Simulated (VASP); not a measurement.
Consider the following.

```yaml
crystal:
  lattice:
    - [2.13905, -3.70495, 0.00000]
    - [2.13905, 3.70495, 0.00000]
    - [0.00000, 0.00000, 7.05922]
  atoms:
    - { symbol: Cd, position: [0.00000, 0.00000, 0.00000] }
    - { symbol: I, position: [0.33333, 0.66667, 0.24316] }
    - { symbol: I, position: [0.66667, 0.33333, 0.75684] }
```

Method: SCAN meta-GGA, VASP's PBE PAW potentials (set 64) (plane waves; VASP 6.6.1). Settings: 520 eV cut-off, 7×7×4 Γ-centred mesh, tetrahedra with Blöchl corrections, potentials Cd I.

Unless said otherwise, spin-orbit coupling is left out, though it shifts the bands of the heavy elements here.

Question: Give the energies of bands 8 to 16 at the high-symmetry points, in eV from the valence-band maximum.

Answer: 
| band | Γ | M | K | A | L | H |
|---|---|---|---|---|---|---|
| 8 | -3.58 | -3.75 | -3.70 | -2.93 | -3.84 | -3.59 |
| 9 | -0.29 | -2.72 | -2.15 | -1.43 | -3.06 | -2.54 |
| 10 | -0.29 | -1.84 | -2.15 | -0.39 | -1.30 | -2.54 |
| 11 | -0.19 | -1.46 | -1.90 | -0.39 | -1.21 | -2.17 |
| 12 | -0.12 | -0.60 | -0.95 | -0.02 | -0.46 | -0.30 |
| 13 | -0.12 | -0.14 | -0.95 | -0.02 | -0.37 | -0.30 |
| 14 | 2.93 | 2.96 | 3.11 | 3.89 | 2.74 | 3.73 |
| 15 | 5.03 | 5.57 | 7.50 | 5.05 | 5.47 | 6.13 |
| 16 | 6.82 | 6.48 | 7.50 | 6.66 | 6.40 | 6.13 |

The gap is indirect, 2.74 eV, from the valence maximum at (0.14, 0.00, 0.25) to the conduction minimum at L.

The compound is CdI2 in the 1T layered structure. It was relaxed first.
